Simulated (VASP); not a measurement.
Level of theory: LDA (Ceperley-Alder, Perdew-Zunger), VASP's LDA PAW potentials (set 64) (plane waves; VASP).

Input for VASP

### POSCAR
```
InSb
6.1824820
  0.0000000000   0.4999999995   0.4999999995
  0.4999999995   0.0000000000   0.4999999995
  0.4999999995   0.4999999995   0.0000000000
In Sb
1 1
Cart
  0.9999999990   0.9999999990   0.9999999990
  0.2499999997   0.2499999997   0.2499999997
```

### INCAR
```
SYSTEM = InSb
PREC = Accurate
ENCUT = 400
EDIFF = 1E-8
NELM = 100
ALGO = Normal
LREAL = .FALSE.
LASPH = .TRUE.
ISMEAR = 0
SIGMA = 0.01
LMAXMIX = 4
LWAVE = .FALSE.
LCHARG = .FALSE.
IBRION = 8
NSW = 1
LEPSILON = .TRUE.
```

**KPOINTS**
```
Automatic mesh
0
Gamma
16 16 16
0 0 0
```

POTCAR, in this order: In_d Sb (LDA.64 set). Program: vasp_std.

The run wrote:

### OUTCAR
```


 HEAD OF MICROSCOPIC STATIC DIELECTRIC TENSOR (INDEPENDENT PARTICLE, excluding Hartree and local field effects)
 ------------------------------------------------------
          17.073712     0.000000    -0.000000
          -0.000000    17.073712     0.000000
           0.000000    -0.000000    17.073712
 ------------------------------------------------------

 MACROSCOPIC STATIC DIELECTRIC TENSOR (including local field effects in DFT)
 ------------------------------------------------------
          16.353019    -0.000000    -0.000000
           0.000000    16.353019     0.000000
          -0.000000    -0.000000    16.353019
 ------------------------------------------------------

 PIEZOELECTRIC TENSOR (including local field effects)  for field in x, y, z        (e  Angst)
          XX          YY          ZZ          XY          YZ          ZX
  --------------------------------------------------------------------------------
  x    -0.00000     0.00000    -0.00000     0.00000    -2.11186    -0.00000
  y     0.00000    -0.00000     0.00000     0.00000     0.00000    -2.11186
  z    -0.00000    -0.00000     0.00000    -2.11186     0.00000     0.00000

 PIEZOELECTRIC TENSOR (including local field effects)  for field in x, y, z        (C/m^2)
          XX          YY          ZZ          XY          YZ          ZX
  --------------------------------------------------------------------------------
  x    -0.00000     0.00000    -0.00000     0.00000    -0.57272    -0.00000
  y     0.00000    -0.00000     0.00000     0.00000     0.00000    -0.57272
  z    -0.00000    -0.00000     0.00000    -0.57272     0.00000     0.00000

 BORN EFFECTIVE CHARGES (including local field effects) (in |e|, cummulative output)
 ---------------------------------------------------------------------------------
 ion    1
    1     1.85389     0.00000    -0.00000
    2     0.00000     1.85389     0.00000
    3    -0.00000     0.00000     1.85389
 ion    2
    1    -1.85389     0.00000     0.00000
    2     0.00000    -1.85389    -0.00000
    3     0.00000    -0.00000    -1.85389

   1 f  =    6.353202 THz    39.918344 2PiTHz  211.920001 cm-1    26.274720 meV

   2 f  =    6.353202 THz    39.918344 2PiTHz  211.920001 cm-1    26.274720 meV

   3 f  =    6.353202 THz    39.918344 2PiTHz  211.920001 cm-1    26.274720 meV

   4 f/i=    0.002784 THz     0.017490 2PiTHz    0.092853 cm-1     0.011512 meV

   5 f/i=    0.002784 THz     0.017490 2PiTHz    0.092853 cm-1     0.011512 meV

   6 f/i=    0.002784 THz     0.017490 2PiTHz    0.092853 cm-1     0.011512 meV

 MACROSCOPIC STATIC DIELECTRIC TENSOR IONIC CONTRIBUTION
 ------------------------------------------------------
           1.078658    -0.000000    -0.000000
          -0.000000     1.078658     0.000000
          -0.000000     0.000000     1.078658
 ------------------------------------------------------

 ELASTIC MODULI CONTR FROM IONIC RELAXATION (kBar)
 Direction    XX          YY          ZZ          XY          YZ          ZX
 --------------------------------------------------------------------------------
 XX          -0.0000     -0.0000      0.0000     -0.0000      0.0000      0.0000
 YY          -0.0000     -0.0000     -0.0000      0.0000      0.0000      0.0000
 ZZ           0.0000     -0.0000     -0.0000      0.0000     -0.0000     -0.0000
 XY          -0.0000      0.0000      0.0000   -452.7973      0.0000     -0.0000
 YZ           0.0000      0.0000     -0.0000      0.0000   -452.7973      0.0000
 ZX           0.0000      0.0000     -0.0000     -0.0000      0.0000   -452.7973
 --------------------------------------------------------------------------------

 PIEZOELECTRIC TENSOR IONIC CONTR  for field in x, y, z        (C/m^2)
          XX          YY          ZZ          XY          YZ          ZX
  --------------------------------------------------------------------------------
  x    -0.00000    -0.00000     0.00000    -0.00000     0.65761    -0.00000
  y    -0.00000    -0.00000    -0.00000     0.00000    -0.00000     0.65761
  z     0.00000    -0.00000    -0.00000     0.65761    -0.00000    -0.00000
```
(Selected blocks of OUTCAR.)

The dielectric response may not be converged in the k-mesh; for small gaps it tends to come out too large.

The compound is InSb in the zinc blende structure. This cell is one point of a volume scan, at 0.88 of the reference volume.
